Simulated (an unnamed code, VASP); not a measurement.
# In2Sb2H3 (InSb wire along [110], 16 atoms a period, H-terminated) in two plane-wave programs

Aim: how closely do two programs agree when they are given the same cell, functional and k mesh? The cell is taken from a series of runs on this material, whose earlier steps may have relaxed, scaled, displaced or heated it; both programs get it as it stands.

Main program and level: unnamed code; plane waves, with VASP 6.6.1 beside it; r2SCAN.

### 1. The starting structure

The cell holds 28 atoms: 8 Sb, 12 H and 8 In. Cell: a = 20.441 Å, b = 19.083 Å, c = 4.740 Å, α = 90.0°, β = 90.0°, γ = 90.0°. Vacuum lies along a and b. The structure's axis is c.

### 2. VASP: single point, r2SCAN

A single point takes one fixed geometry, so differences don't come from the geometry; what else differs is listed under the comparison.

Lines of VASP's logs that name or quote its potential files are left out.

Input file INCAR:

```
SYSTEM = In2Sb2H3
PREC = Accurate
ENCUT = 440
EDIFF = 1E-06
NELM = 120
ISMEAR = -1
SIGMA = 0.05
LREAL = .FALSE.
ALGO = Normal
METAGGA = R2SCAN
LASPH = .TRUE.
NBANDS = 97
LORBIT = 11
LWAVE = .FALSE.
LCHARG = .FALSE.
ISIF = 2
GGA_COMPAT = .FALSE.
EFERMI = MIDGAP
LMIXTAU = .TRUE.
```

Input file POSCAR:

```
In2Sb2H3
1.0
   20.4410000000      0.0000000000      0.0000000000
    0.0000000000     19.0830000000      0.0000000000
    0.0000000000      0.0000000000      4.7398616417
Sb H In
8 12 8
Direct
    0.3781869200      0.6251847090      0.0000000000
    0.6999798530      0.6094371810      0.0000000000
    0.2342153310      0.5000000000      0.5000000000
    0.5346747930      0.2627302710      0.5000000000
    0.5346747930      0.7372697290      0.5000000000
    0.5364642930      0.5000000000      0.5000000000
    0.3781869200      0.3748152910      0.0000000000
    0.6999798530      0.3905628190      0.0000000000
    0.4104080750      0.1724342350      0.0000000000
    0.7391562580      0.6891799680      0.0000000000
    0.1774490800      0.5000000000      0.2338012710
    0.8357299810      0.5000000000      0.3341747220
    0.2424680960      0.2963503890      0.5000000000
    0.2424680960      0.7036496110      0.5000000000
    0.5852582300      0.1909180730      0.5000000000
    0.5852582300      0.8090819270      0.5000000000
    0.8357299810      0.5000000000      0.6658252780
    0.1774490800      0.5000000000      0.7661987290
    0.4104080750      0.8275657650      0.0000000000
    0.7391562580      0.3108200320      0.0000000000
    0.4556597070      0.7502221730      0.0000000000
    0.4562579370      0.5000000000      0.0000000000
    0.8011921500      0.5000000000      0.0000000000
    0.2992159690      0.3644014390      0.5000000000
    0.2992159690      0.6355985610      0.5000000000
    0.6208141360      0.3801954010      0.5000000000
    0.6208141360      0.6198045990      0.5000000000
    0.4556597070      0.2497778270      0.0000000000
```

Input file KPOINTS:

```
Automatic mesh
0
Gamma
1 1 13
0 0 0
```

The projector-augmented-wave data sets are Sb, H and In_d (PBE family, release 64).

The run is started by

```
$ export OMP_NUM_THREADS=3
$ mpirun -np 1 vasp_std
```

Numbers of over 12 decimals in the logs are rounded to 6 here.

The program printed:

```text
[banner, memory and clock lines left out]
running    1 mpi-ranks, on    1 nodes
 distrk:  each k-point on    1 cores,    1 groups
 distr:  one band on    1 cores,    1 groups
 Offloading initialized ...    1 GPUs detected
 POSCAR found type information on POSCAR SbH In
 POSCAR found :  3 types and      28 ions
|                                                                             |
|               ----> ADVICE to this user running VASP <----                  |
|                                                                             |
|     You have a (more or less) 'large supercell' and for larger cells it     |
|     might be more efficient to use real-space projection operators.         |
|     Therefore, try LREAL= Auto in the INCAR file.                           |
|     Mind: For very accurate calculation, you might also keep the            |
|     reciprocal projection scheme (i.e. LREAL=.FALSE.).                      |
|                                                                             |

|                                                                             |
|               ----> ADVICE to this user running VASP <----                  |
|                                                                             |
|     You enforced a specific xc type in the INCAR file but a different       |
|     [... a line on the potential file left out ...]
|     I HOPE YOU KNOW WHAT YOU ARE DOING!                                     |
|                                                                             |

 LDA part: xc-table for (None), standard interpolation
 POSCAR, INCAR and KPOINTS ok, starting setup
 FFT: planning ... GRIDC
 FFT: planning ... GRID_SOFT
 FFT: planning ... GRID
 WAVECAR not read
 entering main loop
       N       E                     dE             d eps       ncg     rms          rms(c)
DAV:   1     0.792970146512E+03    0.79297E+03   -0.54354E+04  1686   0.111E+03
DAV:   2    -0.341923340190E+03   -0.11349E+04   -0.11126E+04  1568   0.299E+02
DAV:   3    -0.449125706143E+03   -0.10720E+03   -0.10652E+03  1596   0.132E+02
DAV:   4    -0.454129201337E+03   -0.50035E+01   -0.49915E+01  1684   0.328E+01
DAV:   5    -0.454325285994E+03   -0.19608E+00   -0.19604E+00  1932   0.544E+00    0.190E+01
DAV:   6    -0.425167845187E+03    0.29157E+02   -0.12114E+01  1795   0.287E+01    0.105E+01
DAV:   7    -0.424581351438E+03    0.58649E+00   -0.47501E+00  1556   0.698E+00    0.425E+00
DAV:   8    -0.424662016018E+03   -0.80665E-01   -0.90067E-01  1764   0.348E+00    0.169E+00
DAV:   9    -0.424647010055E+03    0.15006E-01   -0.34676E-02  1884   0.964E-01    0.103E+00
DAV:  10    -0.424660493719E+03   -0.13484E-01   -0.77003E-02  1700   0.834E-01    0.271E-01
DAV:  11    -0.424665342953E+03   -0.48492E-02   -0.21969E-02  1532   0.467E-01    0.165E-01
DAV:  12    -0.424669630967E+03   -0.42880E-02   -0.21124E-03  1724   0.135E-01    0.112E-01
DAV:  13    -0.424675984471E+03   -0.63535E-02   -0.18461E-03  1636   0.129E-01    0.643E-02
DAV:  14    -0.424682774090E+03   -0.67896E-02   -0.20278E-03  1620   0.125E-01    0.469E-02
[...]
DAV:  21    -0.424689863164E+03   -0.74060E-04   -0.69293E-06  1140   0.899E-03    0.369E-03
DAV:  22    -0.424689983327E+03   -0.12016E-03   -0.21962E-05  1148   0.143E-02    0.215E-03
DAV:  23    -0.424689994771E+03   -0.11445E-04   -0.12372E-06  1156   0.519E-03    0.360E-03
DAV:  24    -0.424690009459E+03   -0.14687E-04   -0.16450E-06  1068   0.537E-03    0.266E-03
DAV:  25    -0.424690018762E+03   -0.93036E-05   -0.16716E-06  1132   0.522E-03    0.972E-04
DAV:  26    -0.424690020826E+03   -0.20642E-05   -0.51587E-07  1004   0.288E-03    0.116E-03
DAV:  27    -0.424690021868E+03   -0.10415E-05   -0.30517E-07   940   0.239E-03    0.139E-03
DAV:  28    -0.424690022689E+03   -0.82130E-06   -0.27434E-07   900   0.228E-03
   1 F= -.42469002E+03 E0= -.42469002E+03  d E =-.113293E-06
```

Parts of OUTCAR (step 2):

```text
ion  position               nearest neighbor table
   1  0.378  0.625  0.000-  21 2.86  22 2.87  25 2.87  25 2.87
   2  0.700  0.609  0.000-  10 1.72  27 2.88  27 2.88  23 2.94
   3  0.234  0.500  0.500-  11 1.71  18 1.71  24 2.91  25 2.91
   4  0.535  0.263  0.500-  15 1.72  26 2.85  28 2.88  28 2.88
   5  0.535  0.737  0.500-  16 1.72  27 2.85  21 2.88  21 2.88
   6  0.536  0.500  0.500-  26 2.86  27 2.86  22 2.88  22 2.88
   7  0.378  0.375  0.000-  28 2.86  22 2.87  24 2.87  24 2.87
   8  0.700  0.391  0.000-  20 1.72  26 2.88  26 2.88  23 2.94
   9  0.410  0.172  0.000-  28 1.74
  10  0.739  0.689  0.000-   2 1.72
  11  0.177  0.500  0.234-   3 1.71
  12  0.836  0.500  0.334-  23 1.73
  13  0.242  0.296  0.500-  24 1.74
  14  0.242  0.704  0.500-  25 1.74
  15  0.585  0.191  0.500-   4 1.72
  16  0.585  0.809  0.500-   5 1.72
  17  0.836  0.500  0.666-  23 1.73
  18  0.177  0.500  0.766-   3 1.71
  19  0.410  0.828  0.000-  21 1.74
  20  0.739  0.311  0.000-   8 1.72
  21  0.456  0.750  0.000-  19 1.74   1 2.86   5 2.88   5 2.88
  22  0.456  0.500  0.000-   1 2.87   7 2.87   6 2.88   6 2.88
  23  0.801  0.500  0.000-  12 1.73  17 1.73   2 2.94   8 2.94
  24  0.299  0.364  0.500-  13 1.74   7 2.87   7 2.87   3 2.91
  25  0.299  0.636  0.500-  14 1.74   1 2.87   1 2.87   3 2.91
  26  0.621  0.380  0.500-   4 2.85   6 2.86   8 2.88   8 2.88
  27  0.621  0.620  0.500-   5 2.85   6 2.86   2 2.88   2 2.88
  28  0.456  0.250  0.000-   9 1.74   7 2.86   4 2.88   4 2.88

  LATTYP: Found a simple orthorhombic cell.
 ALAT       =     4.7398616417
 B/A-ratio  =     4.0260668860
 C/A-ratio  =     4.3125731393

 Subroutine GETGRP returns: Found  4 space group operations
 (whereof  4 operations were pure point group operations)

The static configuration has the point symmetry C_2v.

 Found      7 irreducible k-points:

   k-points           NKPTS =      7   k-points in BZ     NKDIM =      7   number of bands    NBANDS=     97

   dimension x,y,z NGX =   140 NGY =  140 NGZ =   32
   dimension x,y,z NGXF=   280 NGYF=  280 NGZF=   64

   ENCUT  =  440.0 eV  32.34 Ry    5.69 a.u.  34.96 32.64  8.11*2*pi/ulx,y,z

   NELECT =     156.0000    total number of electrons

 k-points in reciprocal lattice and weights: Automatic mesh
   0.00000000  0.00000000  0.00000000       0.077
   0.00000000  0.00000000  0.07692308       0.154
   0.00000000  0.00000000  0.15384615       0.154
   0.00000000  0.00000000  0.23076923       0.154
   0.00000000  0.00000000  0.30769231       0.154
   0.00000000  0.00000000  0.38461538       0.154
   0.00000000  0.00000000  0.46153846       0.154

 average (electrostatic) potential at core
       1 -98.9566       2 -99.1778       3 -99.4594       4 -99.2057       5 -99.2057
       6 -99.0185       7 -98.9566       8 -99.1778       9 -39.4255      10 -40.8825
      11 -41.0983      12 -39.5896      13 -39.4799      14 -39.4799      15 -40.9245
      16 -40.9245      17 -39.5896      18 -41.0983      19 -39.4255      20 -40.8825
      21-108.3378      22-108.5714      23-107.9688      24-108.3796      25-108.3796
      26-108.5968      27-108.5968      28-108.3378

 E-fermi :  -1.4616

 k-point     1 :       0.0000    0.0000    0.0000
  band No.  band energies     occupation
    ...
     74      -2.8637      2.00000
     75      -2.8347      2.00000
     76      -2.6657      2.00000
     77      -2.5309      2.00000
     78      -2.1917      2.00000
     79      -0.7272      0.00000
     80      -0.6096      0.00000
     81      -0.5055      0.00000
     82      -0.1903      0.00000
     83      -0.1841      0.00000
    ...

 k-point     2 :       0.0000    0.0000    0.0769
  band No.  band energies     occupation
    ...
     74      -2.9747      2.00000
     75      -2.8360      2.00000
     76      -2.7117      2.00000
     77      -2.7012      2.00000
     78      -2.4235      2.00000
     79      -0.4142      0.00000
     80      -0.3484      0.00000
     81      -0.2591      0.00000
     82       0.0426      0.00000
     83       0.1128      0.00000
    ...

 k-point     3 :       0.0000    0.0000    0.1538
  band No.  band energies     occupation
    ...
     74      -3.0644      2.00000
     75      -2.9188      2.00000
     76      -2.9163      2.00000
     77      -2.8616      2.00000
     78      -2.5898      2.00000
     79       0.0107      0.00000
     80       0.1490      0.00000
     81       0.2235      0.00000
     82       0.4537      0.00000
     83       0.7050      0.00000
    ...

  Total       -5.0816353     -5.1676345     -5.4867668      0.0000000      0.0000000      0.0000000
  in kB       -4.4035164     -4.4780394     -4.7545852      0.0000000      0.0000000      0.0000000
  external PRESSURE =      -4.5453804 kB  Pullay stress =       0.0000000 kB

  energy-cutoff  :      440.00
  volume of cell :     1848.90
      direct lattice vectors                 reciprocal lattice vectors
    20.441000000  0.000000000  0.000000000     0.048921286  0.000000000  0.000000000
     0.000000000 19.083000000  0.000000000     0.000000000  0.052402662  0.000000000
     0.000000000  0.000000000  4.739861642     0.000000000  0.000000000  0.210976622

 POSITION                                       TOTAL-FORCE (eV/Angst)
 -----------------------------------------------------------------------------------
      7.73052     11.93040      0.00000         0.017623     -0.000024      0.000000
     14.30829     11.62989      0.00000        -0.028360      0.064705     -0.000000
      4.78760      9.54150      2.36993        -0.070847     -0.000000      0.000000
     10.92929      5.01368      2.36993         0.028001      0.010070      0.000000
     10.92929     14.06932      2.36993         0.028001     -0.010070      0.000000
     10.96587      9.54150      2.36993         0.032169     -0.000000      0.000000
      7.73052      7.15260      0.00000         0.017623      0.000024      0.000000
     14.30829      7.45311      0.00000        -0.028360     -0.064705      0.000000
      8.38915      3.29056      0.00000         0.086574      0.137641     -0.000000
     15.10909     13.15162      0.00000        -0.060729     -0.119181      0.000000
      3.62724      9.54150      1.10819         0.092786     -0.000000      0.104155
     17.08316      9.54150      1.58394        -0.069716     -0.000000     -0.197056
      4.95629      5.65525      2.36993         0.110888      0.127570      0.000000
      4.95629     13.42775      2.36993         0.110888     -0.127570      0.000000
     11.96326      3.64329      2.36993        -0.069493      0.094621     -0.000000
     11.96326     15.43971      2.36993        -0.069493     -0.094621      0.000000
     17.08316      9.54150      3.15592        -0.069716     -0.000000      0.197056
      3.62724      9.54150      3.63168         0.092786     -0.000000     -0.104155
      8.38915     15.79244      0.00000         0.086574     -0.137641      0.000000
     15.10909      5.93138      0.00000        -0.060729      0.119181     -0.000000
      9.31414     14.31649      0.00000        -0.023274     -0.006602      0.000000
      9.32637      9.54150      0.00000        -0.019422     -0.000000      0.000000
     16.37717      9.54150      0.00000        -0.020694     -0.000000      0.000000
      6.11627      6.95387      2.36993        -0.004865     -0.006690      0.000000
      6.11627     12.12913      2.36993        -0.004865      0.006690      0.000000
     12.69006      7.25527      2.36993        -0.040038      0.050055      0.000000
     12.69006     11.82773      2.36993        -0.040038     -0.050055      0.000000
      9.31414      4.76651      0.00000        -0.023274      0.006602      0.000000
 -----------------------------------------------------------------------------------
    total drift:                               -0.016070     -0.000000     -0.000001

  FREE ENERGIE OF THE ION-ELECTRON SYSTEM (eV)
  ---------------------------------------------------
  free  energy   TOTEN  =      -424.6900226892 eV

  energy  without entropy=     -424.6900225759  energy(sigma->0) =     -424.69002263

 total charge
# of ion       s       p       d       tot
------------------------------------------
    1        1.103   1.335   0.017   2.455
    2        1.104   1.341   0.029   2.474
    3        1.097   1.368   0.042   2.507
    4        1.098   1.354   0.030   2.481
    5        1.098   1.354   0.030   2.481
    6        1.109   1.330   0.017   2.456
    7        1.103   1.335   0.017   2.455
    8        1.104   1.341   0.029   2.474
    9        0.508   0.008   0.000   0.516
   10        0.512   0.011   0.000   0.523
   11        0.516   0.011   0.000   0.528
   12        0.509   0.011   0.000   0.520
   13        0.508   0.008   0.000   0.516
   14        0.508   0.008   0.000   0.516
   15        0.512   0.011   0.000   0.523
   16        0.512   0.011   0.000   0.523
   17        0.509   0.011   0.000   0.520
   18        0.516   0.011   0.000   0.528
   19        0.508   0.008   0.000   0.516
   20        0.512   0.011   0.000   0.523
   21        0.845   0.774   9.864  11.483
   22        0.854   0.683   9.861  11.397
   23        0.885   0.814   9.862  11.561
   24        0.847   0.761   9.864  11.472
   25        0.847   0.761   9.864  11.472
   26        0.853   0.709   9.858  11.420
   27        0.853   0.709   9.858  11.420
   28        0.845   0.774   9.864  11.483
--------------------------------------------------
tot         21.775  16.859  79.105 117.739

[... 3 further parts left out ...]
```

(Part 1 of 2 ends here.)

[Lines on the potential files, build, host, timing and source positions are cut from VASP's logs without a mark.]

[Logs are printed without paths, hosts, clocks, repeated set-up lines and the standing remarks that a program may print on its own settings, such as how far it seeks lower states.]

[Hosts, paths, dates, database ids (printed as entryN), source tags and the programs' standing remarks are cut or masked in the printed files.]

[VASP runs that did not converge can be left out without a line of their own.]
